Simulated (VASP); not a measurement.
These are LDA (Ceperley-Alder, Perdew-Zunger), VASP's LDA PAW potentials (set 64) (plane waves; VASP 6.6.1) values and carry that method's errors.

A VASP calculation is set up with these files.

**INCAR**
```
PREC = Accurate
LMAXMIX = 6   ! l cut-off of mixed one-centre charges
ICHARG = 11   ! fixed density
NELM = 100   ! most electronic steps
SYSTEM = Au
ALGO = Normal   ! blocked Davidson
ISMEAR = 0
LCHARG = .FALSE.
LREAL = .FALSE.   ! projection in real space or not
LWAVE = .FALSE.
LORBIT = 11
SIGMA = 0.05   ! width (eV)
EDIFF = 1E-7   ! SCF stop (eV)
ENCUT = 520   ! plane-wave cut-off (eV)
LASPH = .TRUE.   ! aspherical one-centre terms
```

File POSCAR:
```
Au
1
    0.0000000000     2.0257911476     2.0257911476
    2.0257911476     0.0000000000     2.0257911476
    2.0257911476     2.0257911476     0.0000000000
Au
1
Direct
  0.0000000000   0.0000000000   0.0000000000
```

KPOINTS:
```
k-points along high-symmetry lines
15
Line-mode
Reciprocal
  0.000000   0.000000   0.000000 ! GAMMA
  0.500000   0.000000   0.500000 ! X

  0.500000   0.000000   0.500000 ! X
  0.625000   0.250000   0.625000 ! U

  0.375000   0.375000   0.750000 ! K
  0.000000   0.000000   0.000000 ! GAMMA

  0.000000   0.000000   0.000000 ! GAMMA
  0.500000   0.500000   0.500000 ! L

  0.500000   0.500000   0.500000 ! L
  0.500000   0.250000   0.750000 ! W

  0.500000   0.250000   0.750000 ! W
  0.500000   0.000000   0.500000 ! X
```

POTCAR, in this order: Au (LDA.64 set). Program: vasp_std. Read from the step before: CHGCAR.

What VASP printed:

**OSZICAR**
```
       N       E                     dE             d eps       ncg     rms          rms(c)
DAV:   1     0.426251920136E+02    0.42625E+02   -0.59228E+03  1812   0.109E+03
DAV:   2    -0.420608912301E+01   -0.46831E+02   -0.43609E+02  1706   0.200E+02
DAV:   3    -0.454783918218E+01   -0.34175E+00   -0.34158E+00  1917   0.179E+01
DAV:   4    -0.454877230201E+01   -0.93312E-03   -0.93310E-03  1842   0.964E-01
DAV:   5    -0.454877903568E+01   -0.67337E-05   -0.67332E-05  1852   0.774E-02
DAV:   6    -0.454877909540E+01   -0.59725E-07   -0.61549E-07  1873   0.686E-03
   1 F= -.45487791E+01 E0= -.45486720E+01  d E =-.214290E-03
```

**OUTCAR**
```
 val. band max:       10.4728713043   @ k =   0.5000   0.4286   0.5714

 cond. band min:      10.5995667960   @ k =   0.5000   0.0000   0.5000



 k-point     1 :       0.0000    0.0000    0.0000
  band No.  band energies     occupation
      1      -0.4705      2.00000
      2       4.8605      2.00000
      3       4.8605      2.00000
      4       4.8605      2.00000
      5       6.4672      2.00000
      6       6.4672      2.00000
      7      24.1568      0.00000
      8      28.2538      0.00000
      9      28.2538      0.00000

 k-point     2 :       0.0357    0.0000    0.0357
  band No.  band energies     occupation
      1      -0.4094      2.00000
      2       4.8275      2.00000
      3       4.8886      2.00000
      4       4.8886      2.00000
      5       6.4317      2.00000
      6       6.4812      2.00000
      7      24.2354      0.00000
      8      28.0331      0.00000
      9      28.2288      0.00000

 k-point     3 :       0.0714    0.0000    0.0714
  band No.  band energies     occupation
      1      -0.2276      2.00000
      2       4.7315      2.00000
      3       4.9723      2.00000
      4       4.9723      2.00000
      5       6.3284      2.00000
      6       6.5226      2.00000
      7      24.4663      0.00000
      8      27.5363      0.00000
      9      28.1285      0.00000

 k-point     4 :       0.1071    0.0000    0.1071
  band No.  band energies     occupation
      1       0.0697      2.00000
      2       4.5804      2.00000
      3       5.1105      2.00000
      4       5.1105      2.00000
      5       6.1684      2.00000
      6       6.5897      2.00000
      7      24.8357      0.00000
      8      27.0013      0.00000
      9      27.8804      0.00000

 k-point     5 :       0.1429    0.0000    0.1429
  band No.  band energies     occupation
      1       0.4718      2.00000
      2       4.3860      2.00000
      3       5.3012      2.00000
      4       5.3012      2.00000
...
```

The density is held fixed in this step, so its total energy and stress have no physical meaning. Unless said otherwise, spin-orbit coupling is left out, though it shifts the bands of the heavy elements here.

The solid is Au in the fcc structure. It was relaxed first. It is a metal: the printed band maximum and minimum are only the nearest filled and empty levels among the sampled points of the path, and the space between them is no band gap. The Fermi level should be taken from a self-consistent run on a uniform mesh.
